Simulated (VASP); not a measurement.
Here is the system:

```yaml
crystal:
  lattice:
    - [0.00000, 2.23745, 2.18463]
    - [2.12432, 0.00000, 2.18463]
    - [2.12432, 2.23745, 0.00000]
  atoms:
    - { symbol: Si, position: [0.00000, 0.00000, 0.00000] }
    - { symbol: C, position: [0.23900, 0.26100, 0.26100] }
```

The numbers are results of PBE GGA, VASP's PBE PAW potentials (set 64) (plane waves; VASP 6.6.1), not measurements. Numerical set-up: 520 eV cut-off, 9×9×9 Γ-centred mesh, Gaussian smearing of 0.050 eV, potentials Si C.

Task: Estimate the energy per atom (σ→0), pressure.

Result: 
| Property | Value |
|---|---|
| energy per atom (σ→0) | -7.508 eV/atom |
| pressure | 2.49 GPa |

Only differences to runs with the same potentials and settings are physical.

The compound is SiC in the zinc blende structure. The cell was not relaxed at this level, atoms are displaced from their ideal sites.
